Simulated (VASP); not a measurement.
These are LDA (Ceperley-Alder, Perdew-Zunger), VASP's LDA PAW potentials (set 64) (plane waves; VASP 6.6.1) values and carry that method's errors.

VASP input:

### POSCAR
```
YN
1.0
  0.0000000000   2.3896506243   2.3896506243
  2.3896506243   0.0000000000   2.3896506243
  2.3896506243   2.3896506243   0.0000000000
Y N
1 1
Cartesian
  0.0000000000   0.0000000000   0.0000000000
  2.3896506243   2.3896506243   2.3896506243
```

### INCAR
```
SYSTEM = YN
PREC = Accurate; ENCUT = 620; LREAL = .FALSE.
LASPH = .TRUE.
EDIFF = 1E-6; NELM = 100; ALGO = Normal
LMAXMIX = 4
ISMEAR = 1; SIGMA = 0.1
IBRION = 2; NSW = 40; ISIF = 3
EDIFFG = -0.02; PSTRESS = 50
LWAVE = .FALSE.; LCHARG = .FALSE.
```

File KPOINTS:
```
Regular mesh
0
gamma
 13 13 13
```

POTCAR, in this order: Y_sv N (LDA.64 set). Program: vasp_std.

The run wrote:

### OSZICAR
```
       N       E                     dE             d eps       ncg     rms          rms(c)
DAV:   1     0.607263763961E+02    0.60726E+02   -0.97811E+03  2016   0.154E+03
DAV:   2    -0.202089496217E+02   -0.80935E+02   -0.74021E+02  2648   0.267E+02
DAV:   3    -0.234212757016E+02   -0.32123E+01   -0.31877E+01  2660   0.462E+01
DAV:   4    -0.235231513663E+02   -0.10188E+00   -0.10181E+00  2592   0.755E+00
DAV:   5    -0.235250598623E+02   -0.19085E-02   -0.19083E-02  2608   0.879E-01    0.369E+01
DAV:   6    -0.201264113154E+02    0.33986E+01   -0.17616E+01  2276   0.313E+01    0.377E+01
DAV:   7    -0.199142413458E+02    0.21217E+00   -0.12536E+00  2516   0.847E+00    0.264E+01
DAV:   8    -0.198847822055E+02    0.29459E-01   -0.25627E-01  2500   0.451E+00    0.727E+00
DAV:   9    -0.198769091755E+02    0.78730E-02   -0.29364E-02  2404   0.150E+00    0.760E-01
DAV:  10    -0.198769690692E+02   -0.59894E-04   -0.64072E-04  2536   0.256E-01    0.590E-01
DAV:  11    -0.198770354613E+02   -0.66392E-04   -0.31860E-04  2216   0.202E-01    0.895E-02
DAV:  12    -0.198770328833E+02    0.25780E-05   -0.92365E-06  2848   0.293E-02    0.308E-02
DAV:  13    -0.198770327535E+02    0.12984E-06   -0.13477E-06  1920   0.806E-03
   1 F= -.19025321E+02 E0= -.19025319E+02  d E =-.190253E+02
```

OUTCAR:
```
------------------------ aborting loop because EDIFF is reached ----------------------------------------
  FORCE on cell =-STRESS in cart. coord.  units (eV):
  Direction    XX          YY          ZZ          XY          YZ          ZX
  --------------------------------------------------------------------------------------
  Total        0.8458894      0.8458894      0.8458894      0.0000000     -0.0000000      0.0000000
  in kB       49.6581941     49.6581941     49.6581941      0.0000000     -0.0000000      0.0000000
  external PRESSURE =      -0.3418059 kB  Pullay stress =      50.0000000 kB
  volume of cell :       27.29
      direct lattice vectors                 reciprocal lattice vectors
     0.000000000  2.389650624  2.389650624    -0.209235607  0.209235607  0.209235607
     2.389650624  0.000000000  2.389650624     0.209235607 -0.209235607  0.209235607
     2.389650624  2.389650624  0.000000000     0.209235607  0.209235607 -0.209235607
 POSITION                                       TOTAL-FORCE (eV/Angst)
 -----------------------------------------------------------------------------------
      0.00000      0.00000      0.00000        -0.000000      0.000000     -0.000000
      2.38965      2.38965      2.38965         0.000000     -0.000000      0.000000
 -----------------------------------------------------------------------------------
    total drift:                                0.000000      0.000000      0.000000
  FREE ENERGIE OF THE ION-ELECTRON SYSTEM (eV)
  ---------------------------------------------------
  free  energy   TOTEN  =       -19.8770327535 eV

  energy  without entropy=      -19.8770269447  energy(sigma->0) =      -19.87703082
  enthalpy is  TOTEN    =       -19.0253209852 eV   P V=        0.8517117683

 reached required accuracy - stopping structural energy minimisation
```
(Selected blocks of OUTCAR.)

The compound is YN in the rock salt structure. It was relaxed first under an external pressure of 5 GPa.
